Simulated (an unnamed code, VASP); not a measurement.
**As: VASP beside the unnamed code**

Aim: how closely do two programs agree when they are given the same cell, functional and k mesh? The cell is taken from a series of runs on this material, whose earlier steps may have relaxed, scaled, displaced or heated it; both programs get it as it stands.

Main program and level: unnamed code; plane waves, with VASP 6.6.1 beside it; PBE.

### 1. Starting point

The cell holds 2 atoms: 2 As. Its edges and angles: a = 3.606 Å, b = 3.660 Å, c = 26.580 Å, α = 90.0°, β = 90.0°, γ = 119.5°. Vacuum lies along c.

### 2. VASP: zone-centre phonons, PBE, pair 1

Second derivatives magnify differences that forces hide, and they need a tight electronic threshold.

Lines of VASP's logs that name or quote its potential files are left out.

The input, INCAR:

```
SYSTEM = As
PREC = Accurate
ENCUT = 500
EDIFF = 1E-08
NELM = 120
ISMEAR = 0
SIGMA = 0.01
LREAL = .FALSE.
ALGO = Normal
GGA = PE
NBANDS = 11
LORBIT = 11
LWAVE = .FALSE.
LCHARG = .FALSE.
ISIF = 2
IBRION = 8
LASPH = .TRUE.
GGA_COMPAT = .FALSE.
EFERMI = MIDGAP
NELMDL = -8
KPAR = 2
```

The input, POSCAR:

```
As
1.0
    3.6062387400      0.0000000000      0.0000000000
   -1.8031193700      3.1855562481      0.0000000000
    0.0000000000      0.0000000000     26.5800000000
As
2
Direct
    0.3339164580      0.6678329160      0.4022028104
    0.6660835419      0.3321670838      0.3502426373
```

The input, KPOINTS:

```
Automatic mesh
0
Gamma
9 9 1
0 0 0
```

PAW data sets: As (PBE family, release 64).

Launch:

```bash
$ mpirun -np 2 vasp_std
```

Numbers of over 12 decimals in the logs are rounded to 6 here.

The program printed:

```text
[banner, memory and clock lines left out]
running    2 mpi-ranks, on    1 nodes
 distrk:  each k-point on    1 cores,    2 groups
 distr:  one band on    1 cores,    1 groups

 POSCAR found type information on POSCAR As
 POSCAR found :  1 types and       2 ions
 LDA part: xc-table for (Slater+PW92), standard interpolation
 POSCAR, INCAR and KPOINTS ok, starting setup
 FFT: planning ... GRIDC
 FFT: planning ... GRID_SOFT
 FFT: planning ... GRID
 WAVECAR not read
 entering main loop
       N       E                     dE             d eps       ncg     rms          rms(c)
DAV:   1     0.631402182157E+02    0.63140E+02   -0.27037E+03   550   0.557E+02
DAV:   2    -0.280886876377E+01   -0.65949E+02   -0.59604E+02   878   0.914E+01
DAV:   3    -0.932616639470E+01   -0.65173E+01   -0.65054E+01   835   0.397E+01
DAV:   4    -0.938262088716E+01   -0.56454E-01   -0.56415E-01   725   0.438E+00
DAV:   5    -0.938325730896E+01   -0.63642E-03   -0.63641E-03   802   0.462E-01
DAV:   6    -0.938325872671E+01   -0.14177E-05   -0.14177E-05   727   0.212E-02
DAV:   7    -0.938325874720E+01   -0.20493E-07   -0.20418E-07   843   0.235E-03
DAV:   8    -0.938325874722E+01   -0.12051E-10   -0.15594E-10   753   0.106E-04    0.321E+00
DAV:   9    -0.934581603166E+01    0.37443E-01   -0.18565E-02   610   0.722E-01    0.192E+00
DAV:  10    -0.932450096905E+01    0.21315E-01   -0.40343E-02   656   0.107E+00    0.120E-01
DAV:  11    -0.932457917751E+01   -0.78208E-04   -0.15299E-03   755   0.206E-01    0.469E-02
DAV:  12    -0.932445622727E+01    0.12295E-03   -0.25704E-04   744   0.903E-02    0.201E-02
DAV:  13    -0.932444659753E+01    0.96297E-05   -0.31667E-05   752   0.265E-02    0.829E-03
DAV:  14    -0.932446633613E+01   -0.19739E-04   -0.26200E-05   679   0.195E-02    0.618E-03
[...]
DAV:  19    -0.932465459267E+01   -0.93911E-05   -0.61275E-07   761   0.177E-03    0.462E-04
DAV:  20    -0.932466110993E+01   -0.65173E-05   -0.15306E-07   696   0.977E-04    0.146E-04
DAV:  21    -0.932466271311E+01   -0.16032E-05   -0.30401E-08   709   0.425E-04    0.787E-05
DAV:  22    -0.932466389865E+01   -0.11855E-05   -0.31135E-08   679   0.376E-04    0.856E-05
DAV:  23    -0.932466405092E+01   -0.15227E-06   -0.16767E-09   800   0.109E-04    0.135E-05
DAV:  24    -0.932466410065E+01   -0.49731E-07    0.77112E-11   633   0.498E-05    0.757E-06
DAV:  25    -0.932466411871E+01   -0.18060E-07    0.40314E-10   621   0.284E-05    0.327E-06
DAV:  26    -0.932466412177E+01   -0.30649E-08    0.54409E-10   482   0.864E-06
   1 F= -.93246641E+01 E0= -.93246641E+01  d E =0.000000E+00
 Linear response reoptimize wavefunctions to high precision
DAV:   1    -0.932466412249E+01   -0.71611E-09    0.55509E-10   627   0.429E-06
DAV:   2    -0.932466412247E+01    0.15461E-10    0.55678E-10   463   0.699E-07
 Linear response DOF=           3
 Linear response progress:
  Degree of freedom:   1/  3
       N       E                     dE             d eps       ncg     rms          rms(c)
RMM:   1    -0.389687394106E-01   -0.38969E-01    0.35826E-02  2185   0.106E+00
RMM:   2    -0.377725918370E-01    0.11961E-02   -0.16740E-03  1465   0.244E-01    0.567E-02
RMM:   3    -0.377501763636E-01    0.22415E-04   -0.40993E-05  1459   0.427E-02    0.332E-02
RMM:   4    -0.377491069035E-01    0.10695E-05   -0.13524E-05  1565   0.287E-02    0.352E-03
RMM:   5    -0.377438025691E-01    0.53043E-05    0.28327E-07  1647   0.456E-03    0.933E-04
RMM:   6    -0.377408726628E-01    0.29299E-05    0.10031E-07  1680   0.116E-03    0.299E-04
RMM:   7    -0.377397124241E-01    0.11602E-05    0.44113E-08  1660   0.524E-04    0.502E-05
RMM:   8    -0.377397847994E-01   -0.72375E-07    0.15053E-08  1759   0.835E-05    0.259E-05
RMM:   9    -0.377397994739E-01   -0.14675E-07    0.14417E-08  1643   0.543E-05    0.563E-06
RMM:  10    -0.377397871160E-01    0.12358E-07    0.76515E-09  1744   0.167E-05    0.204E-06
RMM:  11    -0.377397904538E-01   -0.33378E-08    0.18031E-09  1673   0.529E-06    0.643E-07
 first order change of Fermi-energy  -0.59384E-03
 force on displaced ion       1 direction 1 :  -7.715   0.002   0.001
 Linear response progress:
  Degree of freedom:   2/  3
       N       E                     dE             d eps       ncg     rms          rms(c)
RMM:   1    -0.390107949697E-01   -0.39011E-01    0.38643E-02  1329   0.106E+00
RMM:   2    -0.380619903759E-01    0.94880E-03   -0.16849E-03   896   0.242E-01    0.572E-02
RMM:   3    -0.380380948084E-01    0.23896E-04   -0.53309E-05   885   0.424E-02    0.334E-02
RMM:   4    -0.380381271149E-01   -0.32306E-07   -0.17437E-05   968   0.288E-02    0.358E-03
RMM:   5    -0.380313005573E-01    0.68266E-05   -0.65384E-07   989   0.454E-03    0.105E-03
RMM:   6    -0.380277377008E-01    0.35629E-05   -0.76152E-08  1020   0.129E-03    0.335E-04
RMM:   7    -0.380267679903E-01    0.96971E-06    0.12827E-09  1038   0.397E-04    0.124E-04
RMM:   8    -0.380265063385E-01    0.26165E-06   -0.57582E-09  1034   0.244E-04    0.294E-05
RMM:   9    -0.380265438267E-01   -0.37488E-07   -0.13216E-09  1049   0.618E-05    0.832E-06
RMM:  10    -0.380265224589E-01    0.21368E-07   -0.28490E-10  1074   0.223E-05    0.252E-06
RMM:  11    -0.380265233532E-01   -0.89429E-09    0.22462E-11  1017   0.753E-06    0.999E-07
 first order change of Fermi-energy   0.12604E+01
 force on displaced ion       1 direction 2 :  -0.000  -7.430  -0.176
 Linear response progress:
  Degree of freedom:   3/  3
       N       E                     dE             d eps       ncg     rms          rms(c)
RMM:   1    -0.667428618829E-01   -0.66743E-01    0.43157E-02  1239   0.107E+00
RMM:   2    -0.653002766693E-01    0.14426E-02   -0.18648E-03   932   0.248E-01    0.860E-02
RMM:   3    -0.648321555706E-01    0.46812E-03   -0.22559E-04  1000   0.733E-02    0.512E-02
RMM:   4    -0.644941278595E-01    0.33803E-03   -0.26485E-04  1029   0.733E-02    0.145E-02
RMM:   5    -0.645250340076E-01   -0.30906E-04   -0.43959E-06  1050   0.135E-02    0.295E-03
RMM:   6    -0.645416499008E-01   -0.16616E-04   -0.69298E-07  1051   0.403E-03    0.153E-03
RMM:   7    -0.645543000938E-01   -0.12650E-04   -0.87241E-07  1033   0.321E-03    0.909E-04
RMM:   8    -0.645545258109E-01   -0.22572E-06   -0.35061E-08  1010   0.634E-04    0.464E-04
RMM:   9    -0.645650062860E-01   -0.10480E-04   -0.58179E-07  1064   0.193E-03    0.247E-04
RMM:  10    -0.645659516869E-01   -0.94540E-06   -0.62068E-08  1086   0.573E-04    0.210E-04
RMM:  11    -0.645664697340E-01   -0.51805E-06   -0.13203E-07  1120   0.719E-04    0.110E-04
RMM:  12    -0.645667515466E-01   -0.28181E-06   -0.17484E-08  1086   0.228E-04    0.634E-05
RMM:  13    -0.645670313430E-01   -0.27980E-06   -0.25825E-08  1133   0.275E-04    0.433E-05
RMM:  14    -0.645671024501E-01   -0.71107E-07    0.26412E-08  1090   0.644E-05    0.243E-05
RMM:  15    -0.645671463114E-01   -0.43861E-07    0.32407E-08  1124   0.771E-05    0.149E-05
RMM:  16    -0.645671582713E-01   -0.11960E-07    0.38568E-08  1095   0.294E-05    0.640E-06
RMM:  17    -0.645671502200E-01    0.80513E-08    0.11958E-08  1090   0.110E-05    0.196E-06
 first order change of Fermi-energy   0.31186E+01
 force on displaced ion       1 direction 3 :   0.000  -0.179 -12.557
 Linear response finished
```

From OUTCAR (step 2):

```text
ion  position               nearest neighbor table
   1  0.334  0.668  0.402-   2 2.51   2 2.51   2 2.53
   2  0.666  0.332  0.350-   1 2.51   1 2.51   1 2.53

  LATTYP: Found a base centered orthorhombic cell.
 ALAT       =     3.6062387400
 B/A-ratio  =     1.7666918237
 C/A-ratio  =     7.3705602752

 Subroutine GETGRP returns: Found  4 space group operations
 (whereof  2 operations were pure point group operations)

The static configuration has the point symmetry C_1h.
 The point group associated with its full space group is C_2h.

 Found     25 irreducible k-points:

   k-points           NKPTS =     25   k-points in BZ     NKDIM =     25   number of bands    NBANDS=     11

   dimension x,y,z NGX =    28 NGY =   28 NGZ =  196
   dimension x,y,z NGXF=    56 NGYF=   56 NGZF=  392

   ENCUT  =  500.0 eV  36.75 Ry    6.06 a.u.   6.58  6.67 48.46*2*pi/ulx,y,z

   NELECT =      10.0000    total number of electrons

 k-points in reciprocal lattice and weights: Automatic mesh
   0.00000000  0.00000000  0.00000000       0.012
   0.11111111 -0.00000000  0.00000000       0.049
   0.22222222 -0.00000000  0.00000000       0.049
   0.33333333 -0.00000000  0.00000000       0.049
   0.44444444 -0.00000000  0.00000000       0.049
   0.00000000  0.11111111  0.00000000       0.025
   0.11111111  0.11111111  0.00000000       0.049
   0.22222222  0.11111111  0.00000000       0.049
   0.33333333  0.11111111  0.00000000       0.049
[...]
0.00000000  0.44444444  0.00000000       0.025
   0.11111111  0.44444444  0.00000000       0.025

 average (electrostatic) potential at core
       1 -58.2422       2 -58.2422

  Total       -0.0546413     -0.6408599      0.1066463      0.0000000      0.0030064      0.0000000
  in kB       -0.2867062     -3.3626289      0.5595790      0.0000000      0.0157748      0.0000000
  external PRESSURE =      -1.0299187 kB  Pullay stress =       0.0000000 kB

  energy-cutoff  :      500.00
  volume of cell :      305.35
      direct lattice vectors                 reciprocal lattice vectors
     3.606238740  0.000000000  0.000000000     0.277297226  0.156958459  0.000000000
    -1.803119370  3.185556248  0.000000000     0.000000000  0.313916918  0.000000000
     0.000000000  0.000000000 26.580000000     0.000000000  0.000000000  0.037622272

 POSITION                                       TOTAL-FORCE (eV/Angst)
 -----------------------------------------------------------------------------------
     -0.00000      2.12742     10.69055         0.000000      0.002162      0.078824
      1.80312      1.05814      9.30945         0.000000     -0.002162     -0.078824
 -----------------------------------------------------------------------------------
    total drift:                                0.000000      0.000000     -0.000000

 Eigenvectors and eigenvalues of the dynamical matrix
 ----------------------------------------------------

   1 f  =    9.053500 THz    56.884816 2PiTHz  301.992244 cm-1    37.442249 meV
             X         Y         Z           dx          dy          dz
     -0.000000  2.127419 10.690551     0.000000    0.024438    0.706684
      1.803119  1.058137  9.309449    -0.000000   -0.024438   -0.706684

   2 f  =    7.094438 THz    44.575669 2PiTHz  236.644982 cm-1    29.340225 meV
             X         Y         Z           dx          dy          dz
     -0.000000  2.127419 10.690551     0.707107    0.000000   -0.000000
      1.803119  1.058137  9.309449    -0.707107   -0.000000    0.000000

   3 f  =    6.959500 THz    43.727829 2PiTHz  232.143938 cm-1    28.782167 meV
             X         Y         Z           dx          dy          dz
     -0.000000  2.127419 10.690551    -0.000000    0.706684   -0.024438
      1.803119  1.058137  9.309449     0.000000   -0.706684    0.024438

   4 f  =    0.000000 THz     0.000001 2PiTHz    0.000007 cm-1     0.000001 meV
             X         Y         Z           dx          dy          dz
     -0.000000  2.127419 10.690551     0.016238    0.512871   -0.486518
      1.803119  1.058137  9.309449     0.016238    0.512871   -0.486518

   5 f  =    0.000000 THz     0.000001 2PiTHz    0.000003 cm-1     0.000000 meV
             X         Y         Z           dx          dy          dz
     -0.000000  2.127419 10.690551     0.115098    0.478235    0.507980
      1.803119  1.058137  9.309449     0.115098    0.478235    0.507980

   6 f/i=    0.000000 THz     0.000000 2PiTHz    0.000001 cm-1     0.000000 meV
             X         Y         Z           dx          dy          dz
     -0.000000  2.127419 10.690551     0.697487   -0.090857   -0.072500
      1.803119  1.058137  9.309449     0.697487   -0.090857   -0.072500

 ELASTIC MODULI CONTR FROM IONIC RELAXATION (kBar)
 Direction    XX          YY          ZZ          XY          YZ          ZX
 --------------------------------------------------------------------------------
 XX         -21.1838    -11.4151    -44.3005      0.0000    -19.6958      0.0000
 YY         -11.4151    -20.3504    -45.1932     -0.0000     15.6057     -0.0000
 ZZ         -44.3005    -45.1932   -124.6590      0.0000     -1.8187      0.0000
 XY           0.0000     -0.0000      0.0000     -6.6405      0.0000    -22.0718
 YZ         -19.6958     15.6057     -1.8187      0.0000    -66.7256      0.0000
 ZX           0.0000     -0.0000      0.0000    -22.0718      0.0000    -73.3628
 --------------------------------------------------------------------------------
```

### 3. The unnamed code: zone-centre phonons, PBE, pair 1

The unnamed code runs on its PAW soft_1 files.

The same cell, functional and mesh now go to the unnamed code, which takes its cutoff from its data sets.

The input, input.yaml:

```yaml
crystal:
  lattice:
    - [3.60623874, 0.0, 0.0]
    - [-1.80311937, 3.1855562481, 0.0]
    - [0.0, 0.0, 26.58]
  atoms:
    - { symbol: As, position: [0.3339164581, 0.6678329161, 0.4022028104] }
    - { symbol: As, position: [0.6660835419, 0.3321670839, 0.3502426373] }
  periodic: [true, true, false]
kpoints:
  mp_grid: { grid: [9, 9, 1] }
hamiltonian:
  xc: pbe
  pseudopotentials: { kind: paw, paw: { folder: soft_1 } }
scf:
  occupations: { method: fixed }
output:
  eigenvalues: true
phonons:
  method: dfpt
```

Launch:

```bash
$ dft run input.yaml --threads 4 --pin off --max-ram 16384MiB --backend cpu --events-out ev --progress --plain --runs-dir out
```

The program printed:

```text
Warning: crystal.symmetry: narrowed to the stabiliser of the run's FFT grids — unitary ops 4 → 2. A phonons.method: dfpt run fills in the rows of the dynamical matrix that it does not solve by its symmetry operations, which is exact only for operations that map its FFT grids onto themselves: filled in by any other, the frequencies could depend on the order in which like atoms are typed, or, by more than the grids' own error, on where the crystal sits among the grids' points. Excluded: 2 operations. The run can therefore solve more perturbations, solve them on more k-points, or both, and cost more. [rest of the remark cut]
Engine: dft, x86_64-unknown-linux-gnu
Pseudopotentials: kind: paw
Pseudopotential: As, paw, valence charge 15, recommended cutoff 420 eV (normal), soft_1/As.paw
Functional definition: PBE
  parameter kappa = 0.804
  parameter beta = 0.066725
  exchange = pbe_x(kappa = kappa, mu = beta*pi^2/3)
  correlation = pbe_c(beta = beta)
Crystal: 2 atoms, lattice volume = 305.348 Å³
Basis set: ecut = 420 eV, 5909 PW (Γ), exchange–correlation on 50×50×360 points (8 copies of the dense FFT grid, shifted against one another)
Bands: 19, of which v1, the nominal top of the filled ones, is band 15 counted from 1 (14 counted from 0)
Symmetry: 4 space group operations
k-points: 25 of 81 (irreducible under 2 space group operations, time reversal used)
Non-local potential: As, projectors of the file, l = 0: 2, l = 1: 2, l = 2: 3, l = 3: 1
PAW form: soft (Blöchl's): semilocal exchange-correlation on the pseudo side does not see the compensation charge
PAW one-centre angular grid: As, 590 points (default); XC on 64 Gauss nodes
Initial density: superposition of atomic densities (neutral atoms: chi_scale 0, normalization atom)
Initial wavefunctions: pseudopotential atomic-orbital guess
Functional: x = pbe(κ = 0.804, μ = 0.219515), c = pbe(β = 0.066725)
iter 1 solved again at ethr=9.38e-4 eV; its pass at ethr=3.10e-3 eV (dr2=2.81e-1 eV) is discarded
SCF iter   1: F=—  HF=-9712.316004 eV  |F-HF|=—  |Δ(HF+E_count)|=         —  Δρ=1.08e-2  dr2=2.83e-1  ethr=9.38e-4  ⟨swp⟩=1.9  Hψ=3003  notcnv=0  defer=40
preconditioner: auto → none  [insulator: Δε(μ)=1.703 eV  Ē_g=9.501 eV  n_scr=14 (ndim 8)  ℏωp=6.7 eV  f_vac=0.787  ε∞_Penn≈1.5]
SCF iter   2: F=—  HF=-9712.276538 eV  |F-HF|=—  |Δ(HF+E_count)|=   3.95e-2  Δρ=5.09e-3  dr2=5.09e-2  ethr=9.38e-4  ⟨swp⟩=2.8  Hψ=658  notcnv=0  defer=49
SCF iter   3: F=—  HF=-9712.273369 eV  |F-HF|=—  |Δ(HF+E_count)|=   3.17e-3  Δρ=7.62e-4  dr2=1.80e-3  ethr=1.70e-4  ⟨swp⟩=3.1  Hψ=793  notcnv=0  defer=50
SCF iter   4: F=—  HF=-9712.272787 eV  |F-HF|=—  |Δ(HF+E_count)|=   5.82e-4  Δρ=2.44e-4  dr2=6.95e-5  ethr=6.00e-6  ⟨swp⟩=4.0  Hψ=1080  notcnv=0  defer=50
SCF iter   5: F=—  HF=-9712.272799 eV  |F-HF|=—  |Δ(HF+E_count)|=   1.25e-5  Δρ=4.62e-5  dr2=2.15e-6  ethr=2.32e-7  ⟨swp⟩=3.0  Hψ=695  notcnv=0  defer=50
SCF iter   6: F=—  HF=-9712.272805 eV  |F-HF|=—  |Δ(HF+E_count)|=   5.72e-6  Δρ=6.21e-6  dr2=2.01e-7  ethr=7.15e-9  ⟨swp⟩=3.0  Hψ=952  notcnv=0  defer=49
SCF iter   7: F=—  HF=-9712.272805 eV  |F-HF|=—  |Δ(HF+E_count)|=   1.23e-7  Δρ=7.94e-7  dr2=1.34e-9  ethr=6.71e-10  ⟨swp⟩=3.0  Hψ=944  notcnv=0  defer=48
SCF iter   8: F=-9712.272805 eV  HF=-9712.272805 eV  |F-HF|=8.37e-11  |Δ(HF+E_count)|=  8.09e-10  Δρ=1.91e-7  dr2=8.30e-11  ethr=1.00e-12  ⟨swp⟩=19.4  Hψ=4581  notcnv=0
SCF 1 converged in 8 iterations: F = -9712.272805 eV  dr2 = 8.30e-11
  greatest PAW one-centre occupation: 0.999 electrons in one spin orbital (limit 2), on the As atom at site 1 (counted from 0), in its partial waves of l = 2
DFPT response loops at Γ: preconditioner auto → none (the input reference at scf.mixing.eps_inf says where Resta's filter doesn't serve); β = 0.50; Broyden in place of MSR1
SCF converged after 8 iterations
Free energy (F): -9712.272805 eV
Harris-Foulkes:  -9712.272805 eV  (|F-HF|=8.37e-11)
Internal energy: -9712.272805 eV  (E = F + TS)
E sigma→0 (E₀):  -9712.272805 eV
Fermi energy:    -5.403804 eV
--- Per-component energies (eV) ---
  E_band       = -914.695110
  E_kinetic    = 191.725227
  E_local      = -44362.305981  (includes V_loc(G=0)·N_el)
  E_nonlocal   = -786.015337
  E_hartree    = 22205.854020
  E_xc         = -139.275741
  E_vxc        = -145.273957  (∫ρ·V_xc dr)
  E_paw        = -4026.744406  (= ΣΔE_a)
  E_vpaw       = -224.533051  (= ΣTr[D̂ρ^β])
  E_aug_tail   = -0.000012  (compensation charges beyond the density's cutoff)
  E_ewald      = 17204.489426
  E_smearing   = -0.000000  (= −TS)
  E_closure    = 0.000000  (closes the sum)
  Σ components = -9712.272805   (vs F -9712.272805, Δ=0.00e0)
--- Band table (eV; the first three rows and the last of 25) ---
  k-point 0: bands = [... 11 lower, -12.4932, -5.8310, -5.5566, -5.4038, -3.6300, -2.0318, -1.9116, -0.5079]
  k-point 1: bands = [... 11 lower, -12.4971, -6.8437, -5.7665, -5.7166, -2.8134, -2.0890, -1.5848, -0.3011]
  k-point 2: bands = [... 11 lower, -12.6642, -8.3195, -6.3157, -5.7309, -3.4468, -1.1934 (-1.1934°), -1.0701, 0.1461]
  k-point 24: bands = [... 11 lower, -13.6638, -8.6469, -8.4611, -6.1117, -2.3690, -2.2378, -0.8153, 1.4792]
  ° read free of the cell's end (the report's vacuum.weakly_bound_levels)
--- Phonons (Γ-DFPT): 6 representative perturbations + reference, on 25 of 81 k-points (Σ response iterations 20) ---
  ASR residual: 1.856e-4 → 0.000e0 eV/Å²; symmetrization residual: 3.851e-6 eV/Å²
  The last average, over the group as it would stand without the narrowing to the FFT grids, took up to 3.553e-15 eV/Å² of the zone centre's force constants
  ASR residual per site (eV/Å²): 1.86e-4 1.86e-4
  Γ frequencies (cm⁻¹): 0.00 0.00 0.00 229.81 234.24 298.90
  non-analytic LO–TO correction: not included (Born effective charges unavailable; polar crystals: no LO–TO splitting at Γ)
```

Elapsed: 17 s, on 4 threads of Intel Xeon Platinum 8488C (Sapphire Rapids), shared host; peak memory 0.98 GiB.

### 4. Side by side

Known differences besides the potentials themselves: fixed occupations in the unnamed code, narrow Gaussian smearing in VASP; the unnamed code cuts the interaction across the vacuum, VASP repeats the sheet without a dipole correction; the data sets hold 30 valence electrons in the unnamed code (on its PAW soft_1 files) and 10 in VASP; the cutoff is 420 eV in the unnamed code and 500 eV in VASP. Total energies have different zeros and are not compared.

Both answers:

| quantity | unnamed code | VASP | difference |
| --- | --- | --- | --- |
| optical mode 1 (cm⁻¹) | 229.8 | 232.1 | -1.01 % |
| optical mode 2 (cm⁻¹) | 234.2 | 236.6 | -1.02 % |
| optical mode 3 (cm⁻¹) | 298.9 | 302.0 | -1.02 % |

Modes are paired by rising frequency, not by their patterns, so a pair may set unlike modes beside each other; they are those without the splitting of longitudinal modes. Where the cell holds vacuum, a pressure given here is an average over it and none of the material.

[end of part 1 of 2]

[Lines on the potential files, build, host, timing and source positions are cut from VASP's logs without a mark.]

[Logs are printed without paths, hosts, clocks, repeated set-up lines and the standing remarks that a program may print on its own settings, such as how far it seeks lower states.]

[Hosts, paths, dates, database ids (printed as entryN), source tags and the programs' standing remarks are cut or masked in the printed files.]

[VASP runs that did not converge can be left out without a line of their own.]
